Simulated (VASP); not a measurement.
VASP runs on TePb (space group Fm-3m) share one base input (PBE GGA, plane waves, VASP's PBE PAW potentials (set 64)) and change the settings named in each case.

**KPOINTS**
```
Automatic mesh
0
Gamma
9 9 9
0 0 0
```

**POSCAR**
```
TePb
1.0
  0.0000000000   3.2960810000   3.2960810000
  3.2960810000   0.0000000000   3.2960810000
  3.2960810000   3.2960810000   0.0000000000
Te Pb
1 1
direct
  0.0000000000   0.0000000000   0.0000000000
  0.5000000000   0.5000000000   0.5000000000
```

### INCAR
```
ALGO=Normal
EDIFF=1E-6
ENCUT=300
GGA=PE
ISIF=2
ISMEAR=0
LASPH=.TRUE.
LCHARG=.FALSE.
LMAXMIX=4
LREAL=.FALSE.
LWAVE=.FALSE.
NELM=100
PREC=Accurate
SIGMA=0.01
SYSTEM=TePb
```

POTCAR, in this order: Te Pb_d (PBE.64 set). Program: vasp_std.

```json
[
 {"change": "base run", "E (eV/atom)": "-3.7604", "P (GPa)": "-0.72", "gap on the mesh (eV)": "1.00"},
 {"change": "GGA = PS", "E (eV/atom)": "-4.1099", "P (GPa)": "-2.93", "gap on the mesh (eV)": "0.94"},
 {"change": "GGA_COMPAT = .FALSE., LNONCOLLINEAR = .TRUE., LSORBIT = .TRUE., MAGMOM = 0.0 0.0 0.0 0.0 0.0 0.0, program vasp_ncl", "E (eV/atom)": "(withheld)", "P (GPa)": "(withheld)", "gap on the mesh (eV)": "(withheld)"},
 {"change": "KPOINTS 2×2×2 Γ-centred mesh", "E (eV/atom)": "-3.0108", "P (GPa)": "5.37", "gap on the mesh (eV)": "0.69"}
]
```

### Question
Fill in the missing entries.

### Answer

- GGA_COMPAT = .FALSE., LNONCOLLINEAR = .TRUE., LSORBIT = .TRUE., MAGMOM = 0.0 0.0 0.0 0.0 0.0 0.0, program vasp_ncl, E (eV/atom): -4.0249
- GGA_COMPAT = .FALSE., LNONCOLLINEAR = .TRUE., LSORBIT = .TRUE., MAGMOM = 0.0 0.0 0.0 0.0 0.0 0.0, program vasp_ncl, P (GPa): -0.74
- GGA_COMPAT = .FALSE., LNONCOLLINEAR = .TRUE., LSORBIT = .TRUE., MAGMOM = 0.0 0.0 0.0 0.0 0.0 0.0, program vasp_ncl, gap on the mesh (eV): 0.32

Energies of different potentials or functionals have different zeros.

The smallest gap of rocksalt PbTe lies at L (0.5 0 0), which the 9×9×9 Γ-centred mesh misses, so the gaps on that mesh are wider than the true gaps at each level. The 2×2×2 mesh contains L, but is far too coarse for the energy and pressure.

The structure comes from a computed database's TePb entry; how it stands against other phases isn't given here. The cell was not relaxed at this level.
